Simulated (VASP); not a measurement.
# MgH8Cl2O4 in VASP: further runs, part 2 of 2

VASP 6.6.1. Earlier steps stand in the parts before.

## 3. Single point, PBE+D3(BJ)

Input file INCAR:

```
SYSTEM = MgH8Cl2O4
PREC = Accurate
ENCUT = 520
EDIFF = 1E-6
ISMEAR = -1
SIGMA = 0.05
LREAL = .False.
LASPH = .True.
NELM = 120
ALGO = Normal
ISIF = 2
LWAVE = .False.
LCHARG = .True.
GGA = PE
IVDW = 12
LELF = .True.
LVHAR = .True.
NBANDS = 37
GGA_COMPAT = .False.
```

Input file KPOINTS:

```
Automatic mesh
0
Gamma
  1 1 1
  0 0 0
```

Input file POSCAR:

```
MgH8Cl2O4
1.0
    5.7082670000      0.0000000000      0.0000000000
    0.0000000000      5.7082670000      0.0000000000
    0.0000000000      0.0000000000      5.7082670000
O H Mg Cl
4 8 1 2
Direct
    0.6588339333      0.8199511340      0.4726653466
    0.4512227617      0.5854141020      0.8446346325
    0.2604293037      0.4467905934      0.3896454038
    0.6686092294      0.3853533831      0.1880780980
    0.7282945945      0.8243657839      0.3223219937
    0.7711972828      0.9331028139      0.5764621732
    0.5143942987      0.5122920844      0.9906158910
    0.2899478949      0.6379169019      0.9163376555
    0.2030914111      0.5879192406      0.3005815951
    0.1256072990      0.3617385101      0.4677952170
    0.7951274879      0.4895706525      0.1192831379
    0.7058884947      0.2384611652      0.1040771218
    0.5707161210      0.5012029045      0.5371332490
    0.0181315976      0.7909055410      0.0621029114
    0.8711750869      0.2484116458      0.6746706137
```

Potentials or basis: VASP PAW PBE potentials, release 64 (O, H, Mg, Cl).

The run is started by

```bash
cat potpaw_PBE.64/O/POTCAR potpaw_PBE.64/H/POTCAR potpaw_PBE.64/Mg/POTCAR potpaw_PBE.64/Cl/POTCAR > POTCAR
mpirun -np 1 vasp_gam > vasp.out
```

OUTCAR:

```text
SYSTEM = MgH8Cl2O4
   PREC = Accurate
   ENCUT = 520
   EDIFF = 1E-6
   ISMEAR = -1
   LREAL = .False.
   LASPH = .True.
   NELM = 120
   ISIF = 2
   GGA = PE
   IVDW = 12
 IVDW          = 12

 ion  position               nearest neighbor table
   1  0.659  0.820  0.473-   5 0.95   6 1.09  13 1.92
   2  0.451  0.585  0.845-   7 1.00   8 1.05  13 1.94
   3  0.260  0.447  0.390-   9 1.01  10 1.01  13 1.99
   4  0.669  0.385  0.188-  12 0.99  11 1.01  13 2.17
   5  0.728  0.824  0.322-   1 0.95
   6  0.771  0.933  0.576-   1 1.09
   7  0.514  0.512  0.991-   2 1.00
   8  0.290  0.638  0.916-   2 1.05
   9  0.203  0.588  0.301-   3 1.01
  10  0.126  0.362  0.468-   3 1.01
  11  0.795  0.490  0.119-   4 1.01
  12  0.706  0.238  0.104-   4 0.99
  13  0.571  0.501  0.537-   1 1.92   2 1.94   3 1.99   4 2.17  15 2.37
  14  0.018  0.791  0.062-
  15  0.871  0.248  0.675-  13 2.37

[... 230 lines left out ...]
 [bands above 36 left out]

------------------------ aborting loop because EDIFF is reached ----------------------------------------

 Edisp (eV)   -1.00635

 E8    (eV) :    -0.2852

  FORCE on cell =-STRESS in cart. coord.  units (eV):
  Direction    XX          YY          ZZ          XY          YZ          ZX
  --------------------------------------------------------------------------------------
  -------------------------------------------------------------------------------------
  Total       0.57851    -0.52142     3.01791    -0.93676    -2.46949    -0.04120
  in kB       4.98323    -4.49142    25.99582    -8.06915   -21.27185    -0.35486
  external pressure =        8.83 kB  Pullay stress =        0.00 kB

 VOLUME and BASIS-vectors are now :
 -----------------------------------------------------------------------------
  energy-cutoff  :      520.00
  volume of cell :      186.00
      direct lattice vectors                 reciprocal lattice vectors
     5.708267000  0.000000000  0.000000000     0.175184517  0.000000000  0.000000000
     0.000000000  5.708267000  0.000000000     0.000000000  0.175184517  0.000000000
     0.000000000  0.000000000  5.708267000     0.000000000  0.000000000  0.175184517

 POSITION                                       TOTAL-FORCE (eV/Angst)
 -----------------------------------------------------------------------------------
      3.76080      4.68050      2.69810         0.757338      1.419880      2.380906
      2.57570      3.34170      4.82140        -1.808050      0.296980      1.847000
      1.48660      2.55040      2.22420        -0.475792     -0.047433      0.139622
      3.81660      2.19970      1.07360         1.217603      0.182620     -0.876962
      4.15730      4.70570      1.83990         1.144217      0.389111     -1.881494
      4.40220      5.32640      3.29060        -1.553397     -1.023820     -1.172713
      2.93630      2.92430      5.65470         0.186994     -0.189391     -0.533155
      1.65510      3.64140      5.23070         1.024363     -0.034172     -1.337246
      1.15930      3.35600      1.71580        -0.530467     -0.565710      0.204208
      0.71700      2.06490      2.67030         0.489926      0.710668     -0.312157
      4.53880      2.79460      0.68090         0.078559      0.069591      0.431118
      4.02940      1.36120      0.59410        -0.260777      0.054108      0.489801
      3.25780      2.86100      3.06610        -0.260024     -0.782490      0.036638
      0.10350      4.51470      0.35450        -0.184998     -0.140801      0.120405
      4.97290      1.41800      3.85120         0.174504     -0.339140      0.464028
 -----------------------------------------------------------------------------------
    total drift:                                0.001077      0.000687     -0.001355

  FREE ENERGIE OF THE ION-ELECTRON SYSTEM (eV)
  ---------------------------------------------------
  free  energy   TOTEN  =       -70.0151512926 eV

  energy  without entropy=      -70.0151512926  energy(sigma->0) =      -70.01515129
```

It took 39 s on 1 thread of Intel Xeon 8259CL, shared host; peak memory 0.25 GiB.

What came out:

```yaml
Free_energy: -70.0152 eV
Pressure: 0.9 GPa
Largest_force: 2.874 eV/Å
Band_gap_on_the_k_mesh: 4.84 eV
Dispersion_energy_per_atom: -0.067 eV
```

Forces in eV/Å, atoms in the order of the input:
```
O    0.757  1.420  2.381
O   -1.808  0.297  1.847
O   -0.476 -0.047  0.140
O    1.218  0.183 -0.877
H    1.144  0.389 -1.881
H   -1.553 -1.024 -1.173
H    0.187 -0.189 -0.533
H    1.024 -0.034 -1.337
H   -0.530 -0.566  0.204
H    0.490  0.711 -0.312
H    0.079  0.070  0.431
H   -0.261  0.054  0.490
Mg  -0.260 -0.782  0.037
Cl  -0.185 -0.141  0.120
Cl   0.175 -0.339  0.464
```

Stress tensor (GPa, compression positive):
```
 0.50 -0.81 -0.04
-0.81 -0.45 -2.13
-0.04 -2.13  2.60
```

Levels at points of the mesh, in eV from the valence-band top:
```
           k point  band 21  band 22  band 23  band 24  band 25  band 26  band 27  band 28
(0.00, 0.00, 0.00)    -0.57    -0.30    -0.06     0.00     4.84     7.60     8.03     8.40
```

Caveat: the k points lie up to 1.10 Å⁻¹ apart.

## 4. Single point, PBE+D3(BJ)

Input file INCAR:

```
SYSTEM = MgH8Cl2O4
ALGO = Normal
EDIFF = 1E-6
ENCUT = 520
GGA = PE
GGA_COMPAT = .FALSE.
ISIF = 2
ISMEAR = -1
IVDW = 12
LASPH = .TRUE.
LCHARG = .FALSE.
LREAL = .FALSE.
LWAVE = .FALSE.
NBANDS = 37
NELM = 120
PREC = Accurate
SIGMA = 0.05
```

Input file KPOINTS:

```
k-points
0
G
  1 1 1
  0 0 0
```

Input file POSCAR:

```
MgH8Cl2O4
1.0
    5.7082670000      0.0000000000      0.0000000000
    0.0000000000      5.7082670000      0.0000000000
    0.0000000000      0.0000000000      5.7082670000
O H Mg Cl
4 8 1 2
Direct
    0.6722005120      0.8433207487      0.4437248643
    0.4098266602      0.5890929769      0.8001202467
    0.2573285377      0.4472986285      0.3726700240
    0.7071848601      0.4003491778      0.1543200414
    0.7971245914      0.8284300647      0.3191336355
    0.7549927150      0.9408634880      0.5767424684
    0.4951240017      0.5878666853      0.9515322251
    0.2469400958      0.6446965428      0.8338082294
    0.1847495921      0.5792826439      0.2989173422
    0.1316336464      0.3757532715      0.4796201719
    0.8231570107      0.5172147694      0.1012040957
    0.7527853900      0.2588176061      0.0599306234
    0.5897236412      0.4971386237      0.4875209937
   -0.0004029244      0.8203365400      0.0427099854
    0.8913913803      0.2881960497      0.6987409664
```

The run is started by

```bash
cat potpaw_PBE.64/O/POTCAR potpaw_PBE.64/H/POTCAR potpaw_PBE.64/Mg/POTCAR potpaw_PBE.64/Cl/POTCAR > POTCAR
mpirun -np 1 vasp_gam > vasp.out
```

It took 39 s on 1 thread of Intel Xeon 8259CL, shared host; peak memory 0.25 GiB.

It converged, with:

| Quantity | Value |
| --- | --- |
| Free energy | -70.1958 eV |
| Pressure | -0.4 GPa |
| Largest force | 2.050 eV/Å |
| Band gap on the k mesh | 4.78 eV |
| Dispersion energy per atom | -0.067 eV |

Forces in eV/Å, atoms in the order of the input:
```
O    1.341  0.409  1.318
O    0.299  0.048  0.435
O    0.043 -1.403  0.961
O   -0.249 -0.560  0.180
H   -0.121  0.645 -0.051
H   -1.015 -0.975 -1.491
H   -0.414 -0.240 -0.634
H    0.597 -0.107  0.018
H   -0.683  1.065 -0.871
H    0.759  0.390 -0.482
H    0.461  0.490 -0.278
H   -0.442  0.677  0.708
Mg  -0.586  0.016  0.545
Cl   0.112 -0.096  0.070
Cl  -0.103 -0.359 -0.429
```

Stress tensor (GPa, compression positive):
```
-0.14  0.21 -0.90
 0.21 -1.09 -2.35
-0.90 -2.35 -0.05
```

Levels at points of the mesh, in eV from the valence-band top:
```csv
k point,band 20,band 21,band 22,band 23,band 24,band 25,band 26,band 27,band 28,band 29
"(0.00, 0.00, 0.00)",-0.76,-0.53,-0.35,-0.17,0.00,4.78,7.57,8.15,8.34,9.18
```

Caveat: the k points lie up to 1.10 Å⁻¹ apart.

## 5. Molecular dynamics, PBE+D3(BJ)

Input file INCAR:

```
PREC = Normal
ENCUT = 440
EDIFF = 1E-5
ISMEAR = -1
SIGMA = 0.05
LREAL = False
LASPH = True
NELM = 120
ALGO = Normal
ISIF = 2
LWAVE = False
LCHARG = False
GGA = PE
IVDW = 12
IBRION = 0
NSW = 40
POTIM = 0.5
TEBEG = 500.0
TEEND = 500.0
ISYM = 0
NELMIN = 4
RANDOM_SEED = 62025 0 0
MDALGO = 3
LANGEVIN_GAMMA = 20 20 20 20
GGA_COMPAT = False
MAXMIX = 40
```

Input file KPOINTS:

```
Automatic mesh
0
Gamma
  1 1 1
```

Input file POSCAR:

```
MgH8Cl2O4
1.0
    5.7082670000      0.0000000000      0.0000000000
    0.0000000000      5.7082670000      0.0000000000
    0.0000000000      0.0000000000      5.7082670000
O H Mg Cl
4 8 1 2
Direct
    0.6755272700      0.7897869800      0.4505899200
    0.4086064700      0.4885266600      0.8188631700
    0.2427606100      0.4347716300      0.3709245300
    0.6992212000      0.3850357800      0.1699492900
    0.7872538200      0.8116378700      0.3173665200
    0.7301358900      0.9045055500      0.5695246500
    0.4931169500      0.4473638700      0.9648912300
    0.2671879100      0.5778608700      0.8646134400
    0.1684635300      0.5593604700      0.2743337200
    0.1203736200      0.3681313500      0.4735673600
    0.8116656400      0.5078803800      0.1093013000
    0.7598460300      0.2388754900      0.1019202700
    0.5672465700      0.4587162700      0.5072214500
    0.0128455700      0.7799848200      0.0471416200
    0.8692306300      0.2176938000      0.6838574600
```

The run is started by

```bash
cat potpaw_PBE.64/O/POTCAR potpaw_PBE.64/H/POTCAR potpaw_PBE.64/Mg/POTCAR potpaw_PBE.64/Cl/POTCAR > POTCAR
mpirun -np 1 vasp_gam > vasp.out
```

It took 6 min on 1 thread of Intel Xeon 8259CL, shared host; peak memory 0.21 GiB.

It converged, with:

```yaml
Dispersion_energy_per_atom: -0.067 eV
```

The path:
| step | potential energy change (eV) | largest force (eV/Å) | pressure (GPa) | volume (Å³) | temperature (K) |
| --- | --- | --- | --- | --- | --- |
| 1 | 0.0000 | 0.2347 | 0.29 | 186.00 | 482 |
| 2 | 0.0185 | 0.8839 | 0.14 | 186.00 | 464 |
| 3 | 0.0674 | 1.6646 | 0.04 | 186.00 | 444 |
| 4 | 0.1289 | 2.3658 | 0.00 | 186.00 | 421 |
| 5 | 0.1882 | 2.8253 | -0.09 | 186.00 | 399 |
| 6 | 0.2241 | 2.9602 | -0.17 | 186.00 | 382 |
| 7 | 0.2296 | 2.6905 | -0.29 | 186.00 | 397 |
| 8 | 0.2132 | 2.2319 | -0.42 | 186.00 | 407 |
| 9 | 0.1863 | 2.0255 | -0.56 | 186.00 | 415 |
| 10 | 0.1614 | 1.5975 | -0.56 | 186.00 | 424 |
| 11 | 0.1536 | 1.3325 | -0.41 | 186.00 | 426 |
| 12 | 0.1691 | 1.5809 | -0.10 | 186.00 | 424 |
| 13 | 0.2098 | 1.9047 | 0.21 | 186.00 | 405 |
| 14 | 0.2572 | 2.2160 | 0.56 | 186.00 | 381 |
| 15 | 0.3001 | 2.4329 | 0.91 | 186.00 | 374 |
| 16 | 0.3111 | 2.2961 | 1.18 | 186.00 | 386 |
| 17 | 0.3059 | 1.9212 | 1.35 | 186.00 | 384 |
| 18 | 0.2907 | 1.7047 | 1.49 | 186.00 | 380 |
| 19 | 0.2773 | 1.5907 | 1.52 | 186.00 | 375 |
| 20 | 0.2779 | 1.3218 | 1.62 | 186.00 | 377 |
| 21 | 0.3008 | 1.4706 | 1.63 | 186.00 | 388 |
| 22 | 0.3498 | 2.1905 | 1.62 | 186.00 | 365 |
| 23 | 0.3996 | 2.6567 | 1.58 | 186.00 | 333 |
| 24 | 0.4469 | 3.0036 | 1.58 | 186.00 | 310 |
| 25 | 0.4704 | 2.9761 | 1.53 | 186.00 | 298 |
| 26 | 0.4791 | 2.8166 | 1.46 | 186.00 | 301 |
| 27 | 0.4686 | 2.3539 | 1.42 | 186.00 | 295 |
| 28 | 0.4555 | 1.8370 | 1.43 | 186.00 | 288 |
| 29 | 0.4572 | 1.2971 | 1.47 | 186.00 | 276 |
| 30 | 0.4741 | 1.3467 | 1.55 | 186.00 | 262 |
| 31 | 0.5018 | 1.5206 | 1.74 | 186.00 | 253 |
| 32 | 0.5322 | 1.8033 | 1.97 | 186.00 | 264 |
| 33 | 0.5627 | 1.7769 | 2.30 | 186.00 | 279 |
| 34 | 0.5905 | 2.0955 | 2.47 | 186.00 | 277 |
| 35 | 0.5996 | 2.1060 | 2.57 | 186.00 | 278 |
| 36 | 0.6001 | 1.8435 | 2.57 | 186.00 | 285 |
| 37 | 0.6012 | 1.6966 | 2.47 | 186.00 | 303 |
| 38 | 0.6093 | 1.9399 | 2.33 | 186.00 | 307 |
| 39 | 0.6204 | 2.4546 | 2.14 | 186.00 | 311 |
| 40 | 0.6459 | 2.8516 | 2.03 | 186.00 | 314 |

Caveat: the k points lie up to 1.10 Å⁻¹ apart; the cutoff is under 1.25 times the usual one of these potentials, so pressure, stress and relaxed cells hold a basis-set (Pulay) error.
